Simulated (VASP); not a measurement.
OSZICAR of a VASP run on Ag2O (cuprite):

OSZICAR:
```
       N       E                     dE             d eps       ncg     rms          rms(c)
DAV:   1     0.410072346232E+03    0.41007E+03   -0.28973E+04  1320   0.163E+03
DAV:   2     0.135978482578E+02   -0.39647E+03   -0.38513E+03  1466   0.362E+02
DAV:   3    -0.101487056454E+02   -0.23747E+02   -0.23520E+02  1499   0.870E+01
DAV:   4    -0.104450196122E+02   -0.29631E+00   -0.29583E+00  1428   0.104E+01
DAV:   5    -0.104483454579E+02   -0.33258E-02   -0.33245E-02  1543   0.108E+00    0.208E+01
DAV:   6    -0.664155443964E+01    0.38068E+01   -0.25304E+01  1632   0.373E+01    0.122E+01
DAV:   7    -0.634022370752E+01    0.30133E+00   -0.23829E+00  1435   0.128E+01    0.879E+00
DAV:   8    -0.645537947206E+01   -0.11516E+00   -0.16390E+00  1430   0.692E+00    0.410E+00
DAV:   9    -0.632117138610E+01    0.13421E+00   -0.41459E-01  1677   0.404E+00    0.913E-01
DAV:  10    -0.632009929839E+01    0.10721E-02   -0.39979E-02  1361   0.114E+00    0.215E-01
DAV:  11    -0.632013274904E+01   -0.33451E-04   -0.89436E-04  1583   0.176E-01    0.142E-01
DAV:  12    -0.632017034588E+01   -0.37597E-04   -0.16370E-04  1379   0.104E-01    0.441E-02
DAV:  13    -0.632014479504E+01    0.25551E-04   -0.12137E-04  2008   0.859E-02    0.121E-02
DAV:  14    -0.632014606849E+01   -0.12735E-05   -0.12782E-05  1338   0.231E-02    0.103E-02
DAV:  15    -0.632014559244E+01    0.47606E-06   -0.30421E-06  1437   0.103E-02    0.105E-03
DAV:  16    -0.632014553538E+01    0.57056E-07   -0.15991E-07   855   0.356E-03
   1 F= -.63201455E+01 E0= -.63201455E+01  d E =0.000000E+00
```

### Question
Which electronic solver shows in the log?

### Answer
It is blocked Davidson (ALGO = Normal, or the opening steps of other solvers). The INCAR had ALGO = Normal.

### Question
Can the final energy be trusted as converged?

### Answer
The calculation finished and met its thresholds. It stopped with EDIFF = 1E-7, NELM = 100 (optB86b-vdW, plane waves, VASP's PBE PAW potentials (set 64)).

The compound is Ag2O in the cuprite structure. It was relaxed first.
